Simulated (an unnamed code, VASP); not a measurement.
# Cross-check of InSe (In2Se2 3 layers, AB) between VASP and the unnamed code

Wanted: the spread between two codes on one cell, functional and k mesh. The cell is taken from a series of runs on this material, whose earlier steps may have relaxed, scaled, displaced or heated it; both programs get it as it stands.

Program: the unnamed code. Level of theory: plane waves, with VASP 6.6.1 beside it; PBE with D3(BJ). Results are calculated unless marked as measured.

### 1. The starting structure

The cell holds 12 atoms: 6 Se and 6 In. Cell: a = 4.033 Å, b = 4.033 Å, c = 40.005 Å, α = 90.0°, β = 90.0°, γ = 120.0°. Vacuum lies along c.

### 2. The unnamed code: single point, PBE with D3(BJ)

The unnamed code runs on its default PAW (the set named soft_2) files.

A single point takes one fixed geometry, so differences don't come from the geometry; what else differs is listed under the comparison.

Contents of input.yaml:

```yaml
crystal:
  lattice:
    - [4.0332127273, 0.0, 0.0]
    - [-2.0166063636, 3.4928646807, 0.0]
    - [0.0, 0.0, 40.0052093618]
  atoms:
    - { symbol: Se, position: [0.3333333333, 0.6666666667, 0.2249707012] }
    - { symbol: In, position: [0.0, 0.0, 0.2572403371] }
    - { symbol: In, position: [0.0, 0.0, 0.3270866222] }
    - { symbol: Se, position: [0.3333333333, 0.6666666667, 0.3592229925] }
    - { symbol: Se, position: [0.6666666667, 0.3333333333, 0.4329409517] }
    - { symbol: In, position: [0.3333333333, 0.6666666667, 0.4650922957] }
    - { symbol: In, position: [0.3333333333, 0.6666666667, 0.5349077043] }
    - { symbol: Se, position: [0.6666666667, 0.3333333333, 0.5670590483] }
    - { symbol: Se, position: [0.3333333333, 0.6666666667, 0.6407770075] }
    - { symbol: In, position: [0.0, 0.0, 0.6729133778] }
    - { symbol: In, position: [0.0, 0.0, 0.7427596629] }
    - { symbol: Se, position: [0.3333333333, 0.6666666667, 0.7750292988] }
kpoints:
  mp_grid: { grid: [12, 12, 1] }
  band_path:
    path: [[0, 0, 0], [0.5, 0, 0], [0.33333333, 0.33333333, 0], [0, 0, 0]]
    npoints: 16
hamiltonian:
  xc: pbe
  dispersion: d3bj
scf:
  occupations: { method: fermi_dirac, width: 0.02585 }
  convergence: { dr2_threshold: 1.0e-10 }
efield:
  axis: 3
  dipole_correction: true
  ramp_position: 0.97
  ramp_width: 0.06
  amplitude: 0
output:
  dos: { projected: true, e_range: [-6, 5] }
  write_potential: true
  write_density: true
  volumetric_format: npy
  elf: true
```

Command:

```sh
dft run input.yaml --threads 4 --pin off --max-ram 16384MiB --backend cpu --events-out ev --progress --plain --runs-dir out
```

Numbers of over 12 decimals in the logs are rounded to 6 here.

What it wrote:

```text
Engine: dft, aarch64-unknown-linux-gnu
Pseudopotentials: kind: paw
Pseudopotential: Se, paw, valence charge 16, recommended cutoff 420 eV (normal), Se.paw
Pseudopotential: In, paw, valence charge 13, recommended cutoff 420 eV (normal), In.paw
Functional definition: PBE
  parameter kappa = 0.804
  parameter beta = 0.066725
  exchange = pbe_x(kappa = kappa, mu = beta*pi^2/3)
  correlation = pbe_c(beta = beta)
Crystal: 12 atoms, lattice volume = 563.572 Å³
Basis set: ecut = 420 eV, 11053 PW (Γ)
Bands: 105, of which v1, the nominal top of the filled ones, is band 87 counted from 1 (86 counted from 0)
Symmetry: 6 space group operations
k-points: 19 of 144 (time reversal used)
Non-local potential: Se, projectors of the file, l = 0: 2, l = 1: 2, l = 2: 3, l = 3: 1
Non-local potential: In, projectors of the file, l = 0: 2, l = 1: 2, l = 2: 2, l = 3: 2
PAW form: soft (Blöchl's): semilocal exchange-correlation on the pseudo side does not see the compensation charge
PAW one-centre angular grid: Se, 590 points (default); XC on 64 Gauss nodes
PAW one-centre angular grid: In, 590 points (default); XC on 64 Gauss nodes
Initial density: superposition of atomic densities (neutral atoms: chi_scale 0, normalization atom), corrected by the library's trained network
Initial wavefunctions: pseudopotential atomic-orbital guess
Functional: x = pbe(κ = 0.804, μ = 0.219515), c = pbe(β = 0.066725)
SCF iter   1: F=—  HF=-66410.980922 eV  |F-HF|=—  |Δ(HF+E_count)|=         —  Δρ=1.58e-3  dr2=7.63e-2  ethr=1.77e-3  p=0.000 e·Å  D=1.14e-13 V/Å  ΔV_dip=-0.00 eV  dr2_dipole=1.49e-10  V_vac-E_F(+/−)=5.21/5.21 eV  ⟨swp⟩=6.7  Hψ=8228  notcnv=0  defer=19
efield: sawtooth ramp at fractional position 0.9700 (set: `efield.ramp_position`, or a place that a band, a saddle search or an elastic batch's reference lends), width 0.0600; the density the first Hamiltonian is built on has a dipole p = 0.000 e·Å; the dipole correction subtracts the counter field D = 1.14e-13 V/Å, which shifts the + side's vacuum level by -0.00 eV against the − side's; the planar-averaged density in the ramp window peaks in size at 6.5e-6 e/Å³
preconditioner: auto → Resta (q_TF=auto, 2.243 Å⁻¹)  ε∞=2.4  [insulator: Δε(μ)=0.806 eV  Ē_g=13.878 eV  σ=0.026 eV  W_gap=1.00  n_scr=130 (ndim 8)  ℏωp=16.7 eV  f_vac=0.389  D(μ)=0.00/eV (n_scr^D=0)  ε∞_Penn≈2.4  vacuum switching on, ρ_ref=1.4e-2 e/Å³]
SCF iter   2: F=—  HF=-66410.980110 eV  |F-HF|=—  |Δ(HF+E_count)|=   8.12e-4  Δρ=1.09e-3  dr2=8.44e-2  ethr=4.39e-5  p=0.000 e·Å  D=1.46e-6 V/Å  ΔV_dip=-0.00 eV  dr2_dipole=2.04e-9  V_vac-E_F(+/−)=4.88/4.88 eV  ⟨swp⟩=2.5  Hψ=3025  notcnv=0  defer=216
SCF iter   3: F=—  HF=-66410.972701 eV  |F-HF|=—  |Δ(HF+E_count)|=   7.41e-3  Δρ=4.33e-4  dr2=5.75e-3  ethr=4.39e-5  p=-0.000 e·Å  D=-2.63e-6 V/Å  ΔV_dip=0.00 eV  dr2_dipole=3.80e-10  V_vac-E_F(+/−)=5.10/5.10 eV  ⟨swp⟩=2.0  Hψ=2134  notcnv=0  defer=216
SCF iter   4: F=—  HF=-66410.972510 eV  |F-HF|=—  |Δ(HF+E_count)|=   1.91e-4  Δρ=2.22e-4  dr2=3.28e-4  ethr=3.31e-6  p=-0.000 e·Å  D=-2.98e-7 V/Å  ΔV_dip=0.00 eV  dr2_dipole=4.28e-11  V_vac-E_F(+/−)=5.06/5.06 eV  ⟨swp⟩=1.9  Hψ=2064  notcnv=0  defer=216
SCF iter   5: F=—  HF=-66410.972704 eV  |F-HF|=—  |Δ(HF+E_count)|=   1.94e-4  Δρ=6.40e-5  dr2=2.42e-5  ethr=1.88e-7  p=-0.000 e·Å  D=-1.35e-6 V/Å  ΔV_dip=0.00 eV  dr2_dipole=4.54e-10  V_vac-E_F(+/−)=5.06/5.06 eV  ⟨swp⟩=2.0  Hψ=2404  notcnv=0  defer=216
SCF iter   6: F=—  HF=-66410.972737 eV  |F-HF|=—  |Δ(HF+E_count)|=   3.28e-5  Δρ=1.73e-5  dr2=3.51e-6  ethr=1.39e-8  p=0.000 e·Å  D=6.19e-6 V/Å  ΔV_dip=-0.00 eV  dr2_dipole=9.00e-9  V_vac-E_F(+/−)=5.06/5.06 eV  ⟨swp⟩=2.0  Hψ=3052  notcnv=0  defer=216
SCF iter   7: F=—  HF=-66410.972790 eV  |F-HF|=—  |Δ(HF+E_count)|=   5.27e-5  Δρ=7.20e-6  dr2=9.21e-7  ethr=2.02e-9  p=-0.000 e·Å  D=-1.34e-5 V/Å  ΔV_dip=0.00 eV  dr2_dipole=4.33e-8  V_vac-E_F(+/−)=5.06/5.06 eV  ⟨swp⟩=2.0  Hψ=3223  notcnv=0  defer=216
SCF iter   8: F=—  HF=-66410.972790 eV  |F-HF|=—  |Δ(HF+E_count)|=   2.65e-7  Δρ=3.16e-6  dr2=3.28e-7  ethr=5.29e-10  p=0.000 e·Å  D=2.69e-5 V/Å  ΔV_dip=-0.00 eV  dr2_dipole=1.70e-7  V_vac-E_F(+/−)=5.06/5.06 eV  ⟨swp⟩=2.0  Hψ=2169  notcnv=0  defer=216
SCF iter   9: F=—  HF=-66410.972790 eV  |F-HF|=—  |Δ(HF+E_count)|=   3.12e-8  Δρ=2.07e-6  dr2=1.87e-7  ethr=1.88e-10  p=-0.000 e·Å  D=-2.31e-5 V/Å  ΔV_dip=0.00 eV  dr2_dipole=1.25e-7  V_vac-E_F(+/−)=5.06/5.06 eV  ⟨swp⟩=2.0  Hψ=2080  notcnv=0  defer=216
SCF iter  10: F=—  HF=-66410.972790 eV  |F-HF|=—  |Δ(HF+E_count)|=   1.35e-8  Δρ=1.03e-6  dr2=2.28e-8  ethr=1.08e-10  p=-0.000 e·Å  D=-6.47e-6 V/Å  ΔV_dip=0.00 eV  dr2_dipole=1.02e-8  V_vac-E_F(+/−)=5.06/5.06 eV  ⟨swp⟩=1.8  Hψ=1951  notcnv=0  defer=216
SCF iter  11: F=—  HF=-66410.972790 eV  |F-HF|=—  |Δ(HF+E_count)|=   6.62e-9  Δρ=4.60e-7  dr2=5.42e-9  ethr=1.31e-11  p=-0.000 e·Å  D=-3.64e-6 V/Å  ΔV_dip=0.00 eV  dr2_dipole=2.77e-9  V_vac-E_F(+/−)=5.06/5.06 eV  ⟨swp⟩=2.0  Hψ=2171  notcnv=0  defer=216
SCF iter  12: F=—  HF=-66410.972790 eV  |F-HF|=—  |Δ(HF+E_count)|=  4.80e-10  Δρ=2.10e-7  dr2=2.78e-10  ethr=3.12e-12  p=-0.000 e·Å  D=-6.25e-9 V/Å  ΔV_dip=0.00 eV  dr2_dipole=3.97e-13  V_vac-E_F(+/−)=5.06/5.06 eV  ⟨swp⟩=2.0  Hψ=2134  notcnv=0  defer=216
SCF iter  13: F=-66410.972790 eV  HF=-66410.972790 eV  |F-HF|=3.49e-10  |Δ(HF+E_count)|=  4.80e-10  Δρ=6.04e-8  dr2=4.88e-11  ethr=1.00e-12  p=-0.000 e·Å  D=-5.44e-8 V/Å  ΔV_dip=0.00 eV  dr2_dipole=6.82e-13  V_vac-E_F(+/−)=5.06/5.06 eV  ⟨swp⟩=11.4  Hψ=7226  notcnv=0
SCF 1 converged in 13 iterations: F = -66410.972790 eV  dr2 = 4.88e-11
  greatest PAW one-centre occupation: 1.000 electrons in one spin orbital (limit 2), on the Se atom at site 8 (counted from 0), in its partial waves of l = 2
NSCF: frozen V_eff on 49 k-points
efield: sawtooth ramp at fractional position 0.9700 (kept from the solve that this one continues, or follows in the run), width 0.0600; the density the first Hamiltonian is built on has a dipole p = -0.000 e·Å; the dipole correction subtracts the counter field D = -5.44e-8 V/Å, which shifts the + side's vacuum level by +0.00 eV against the − side's; the planar-averaged density in the ramp window peaks in size at 5.4e-6 e/Å³
WARN: The output density's exchange-correlation potential varies sharply where the density is thin. Do not read a vacuum level from v_tot or v_xc, or from such a field of the output density. On a cell that repeats whose density bears no net charge and no dipole along the vacuum's axis use v_es (v_loc + v_h of the components); under efield.dipole_correction with no amplitude use v_es + v_field, which holds any externa [...]
SCF converged after 13 iterations
Free energy (F): -66410.972790 eV
Harris-Foulkes:  -66410.972790 eV  (|F-HF|=3.49e-10)
Internal energy: -66410.972790 eV  (E = F + TS)
E sigma→0 (E₀):  -66410.972790 eV
Fermi energy:    2.735920 eV
Dipole field:    D = 0.000001 V/Å  (p = 0.000002 e·Å, saw-weighted, corrected)
Work function:   Φ+ = 5.0580 eV   Φ− = 5.0580 eV
Levels:          The Fermi level and band energies are counted from a zero that moves with the ramp; work functions are not
--- Per-component energies (eV) ---
  E_band       = -3554.789905
  E_kinetic    = 2166.527991
  E_local      = -211840.337201  (includes V_loc(G=0)·N_el)
  E_nonlocal   = -1371.152911
  E_hartree    = 104590.276195
  E_xc         = -1915.458106
  E_vxc        = -1182.508105  (∫ρ·V_xc dr)
  E_paw        = -36398.210752  (= ΣΔE_a)
  E_vpaw       = -507.866626  (= ΣTr[D̂ρ^β])
  E_aug_tail   = -0.003451  (compensation charges beyond the density's cutoff)
  E_efield     = 0.000000  (sawtooth field / dipole correction)
  E_vefield    = 0.000000  (∫n·V_field dr)
  E_ewald      = 78360.662003
  E_disp       = -3.276558  (pairwise vdW)
  E_smearing   = -0.000000  (= −TS)
  E_closure    = 0.000000  (closes the sum)
  Σ components = -66410.972790   (vs F -66410.972790, Δ=0.00e0)
--- Band table (eV; the first three rows and the last of 19) ---
  k-point 0: bands = [... 83 lower, 1.4311, 1.4311, 1.6731, 2.2647, 3.1075, 3.5939, 4.0988, 4.6181, ... 14 higher]
  k-point 1: bands = [... 83 lower, 1.3662, 1.4960, 1.8597, 2.3128, 3.5538, 3.8871, 4.2920, 4.9975, ... 14 higher]
  k-point 2: bands = [... 83 lower, 1.1918, 1.5747, 1.9080, 2.2132, 4.1849, 4.3374, 4.5358, 5.2517, ... 14 higher]
  k-point 18: bands = [... 83 lower, 0.5058, 0.7130, 0.7202, 0.9766, 4.2249, 4.3601, 4.4041, 4.8381, ... 14 higher]
```

The job ended after 1.8 min (4 threads of Arm Neoverse V1, shared host; peak memory 2.9 GiB).

### 3. VASP: single point, PBE with D3(BJ)

The same cell, functional, mesh and smearing now go to VASP, with its own data sets.

Lines of VASP's logs that name or quote its potential files are left out.

Contents of INCAR:

```
SYSTEM = InSe
PREC = Accurate
ENCUT = 400
EDIFF = 1E-06
NELM = 120
ISMEAR = -1
SIGMA = 0.02585
LREAL = .FALSE.
ALGO = Normal
GGA = PE
IVDW = 12
NBANDS = 70
LORBIT = 11
LWAVE = .FALSE.
LCHARG = .FALSE.
ISIF = 2
LDIPOL = .TRUE.
IDIPOL = 3
DIPOL = 0.5 0.5 0.5
LVHAR = .TRUE.
LASPH = .TRUE.
GGA_COMPAT = .FALSE.
EFERMI = MIDGAP
NELMDL = -8
KPAR = 2
```

Contents of POSCAR:

```
InSe
1.0
    4.0332127273      0.0000000000      0.0000000000
   -2.0166063636      3.4928646807      0.0000000000
    0.0000000000      0.0000000000     40.0052093618
Se In
6 6
Direct
    0.3333333333      0.6666666667      0.2249707012
    0.3333333333      0.6666666667      0.3592229925
    0.6666666666      0.3333333334      0.4329409517
    0.6666666666      0.3333333334      0.5670590483
    0.3333333333      0.6666666667      0.6407770075
    0.3333333333      0.6666666667      0.7750292988
    1.0000000000      0.0000000000      0.2572403371
    1.0000000000      0.0000000000      0.3270866222
    0.3333333333      0.6666666667      0.4650922957
    0.3333333333      0.6666666667      0.5349077043
    1.0000000000      0.0000000000      0.6729133778
    1.0000000000      0.0000000000      0.7427596629
```

Contents of KPOINTS:

```
Automatic mesh
0
Gamma
12 12 1
0 0 0
```

The projector-augmented-wave data sets are Se and In_d (PBE family, release 64).

Command:

```sh
mpirun -np 2 vasp_std
```

What it wrote:

```text
[banner, memory and clock lines left out]
running    2 mpi-ranks, on    1 nodes
 distrk:  each k-point on    1 cores,    2 groups
 distr:  one band on    1 cores,    1 groups

 POSCAR found type information on POSCAR SeIn
 POSCAR found :  2 types and      12 ions
 LDA part: xc-table for (Slater+PW92), standard interpolation
 POSCAR, INCAR and KPOINTS ok, starting setup
 FFT: planning ... GRIDC
 FFT: planning ... GRID_SOFT
 FFT: planning ... GRID
 WAVECAR not read
 entering main loop
       N       E                     dE             d eps       ncg     rms          rms(c)
DAV:   1     0.103118338716E+04    0.10312E+04   -0.43485E+04  2796   0.131E+03
DAV:   2     0.104527386339E+03   -0.92666E+03   -0.89619E+03  2892   0.362E+02
DAV:   3    -0.350263732725E+02   -0.13955E+03   -0.13663E+03  3188   0.177E+02
DAV:   4    -0.435122914566E+02   -0.84859E+01   -0.84207E+01  3130   0.453E+01
DAV:   5    -0.438761776858E+02   -0.36389E+00   -0.36361E+00  3410   0.891E+00
DAV:   6    -0.438937390414E+02   -0.17561E-01   -0.17560E-01  4262   0.171E+00
DAV:   7    -0.438940848435E+02   -0.34580E-03   -0.34579E-03  4162   0.239E-01
DAV:   8    -0.438940976094E+02   -0.12766E-04   -0.12766E-04  4064   0.439E-02    0.111E+01
DAV:   9    -0.425459266863E+02    0.13482E+01   -0.24471E+00  3524   0.172E+01    0.707E+00
DAV:  10    -0.425392948161E+02    0.66319E-02   -0.17390E+00  3830   0.640E+00    0.157E+00
DAV:  11    -0.425147611884E+02    0.24534E-01   -0.16401E-01  3958   0.380E+00    0.120E+00
DAV:  12    -0.425173447810E+02   -0.25836E-02   -0.38889E-02  3248   0.809E-01    0.412E-01
DAV:  13    -0.425180885478E+02   -0.74377E-03   -0.28507E-03  3922   0.458E-01    0.146E-01
DAV:  14    -0.425184675713E+02   -0.37902E-03   -0.85484E-04  3450   0.168E-01    0.544E-02
[...]
DAV:  21    -0.425188259282E+02   -0.30498E-04   -0.17495E-06  2120   0.466E-03    0.226E-03
DAV:  22    -0.425188415520E+02   -0.15624E-04   -0.12387E-06  2064   0.404E-03    0.615E-04
DAV:  23    -0.425188449277E+02   -0.33756E-05   -0.13326E-07  1984   0.174E-03    0.396E-04
DAV:  24    -0.425188472289E+02   -0.23013E-05   -0.79640E-08  1826   0.124E-03    0.427E-04
DAV:  25    -0.425188490812E+02   -0.18523E-05   -0.32295E-08  1786   0.193E-03    0.297E-04
DAV:  26    -0.425188509391E+02   -0.18578E-05   -0.62224E-08  1876   0.694E-04    0.248E-04
DAV:  27    -0.425188521449E+02   -0.12058E-05   -0.22471E-08  1778   0.131E-03    0.125E-04
DAV:  28    -0.425188529873E+02   -0.84246E-06   -0.14900E-08  1764   0.618E-04
   1 F= -.45794781E+02 E0= -.45794781E+02  d E =-.834303E-08
```

(Continued in part 2 of 2.)

[Lines on the potential files, build, host, timing and source positions are cut from VASP's logs without a mark.]

[Logs are printed without paths, hosts, clocks, repeated set-up lines and the standing remarks that a program may print on its own settings, such as how far it seeks lower states.]

[Hosts, paths, dates, database ids (printed as entryN), source tags and the programs' standing remarks are cut or masked in the printed files.]

[VASP runs that did not converge can be left out without a line of their own.]
